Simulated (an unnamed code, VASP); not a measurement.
**IrC: VASP beside the unnamed code**

```
Ir C
1.0
     0.00000    2.30992    2.30992
     2.30992    0.00000    2.30992
     2.30992    2.30992    0.00000
Ir C
1 1
Direct
  0.00000 0.00000 0.00000
  0.75000 0.75000 0.75000
```

Change from the starting cell: species swapped into the SiGe type (F-43m, No. 216).

Alike in both runs: functional PBE; k mesh 6 × 6 × 6; occupations gaussian, width 0.1 eV; no spin polarisation.

The unnamed code relaxed the structure, and its values are those at the end. VASP's run is a single point on that final structure, the one shown.

```csv
,VASP,unnamed code
version,VASP 6.6.1,unnamed code
potentials or method,"VASP PAW PBE potentials, release 64 (Ir, C)","scalar-relativistic, plane waves, PAW"
plane-wave cutoff (eV),520,420
valence electrons in the cell,13,21
```

```csv
,VASP,unnamed code,unnamed code less VASP
gap on the k mesh at the Fermi level (eV),none,none,-
pressure (GPa),2.1,0.0,-2.11
```

A gap of «none» marks a metal or a gap that the smearing closes. The functional is the same, so the differences come from potentials, cutoffs and numerics. The two sets of potentials don't hold the same shells in valence.

Caveats: the k mesh is coarse (spacing up to 0.39 Å⁻¹), so the values aren't converged. The runs have no spin-orbit coupling, so splittings on Ir are missing.

How long it took:

|  | VASP | unnamed code |
| --- | --- | --- |
| wall time | not given | 7.2 s |
| run on | 1 core | 1 thread |
| processor | Intel Xeon 6975P-C (Granite Rapids) | Arm Neoverse V1 |
| launch command | `mpirun -np 1 vasp_std > vasp.out` | `dft run input.yaml --threads 1 --pin off --max-ram 2048MiB --backend cpu --events-out ev --progress --plain --runs-dir out` |

Each run was timed once on a shared host, so it is rough. The unnamed code's time covers its whole relaxation, of 7 steps. The unnamed code was a development build. These times show the scale of the cost.
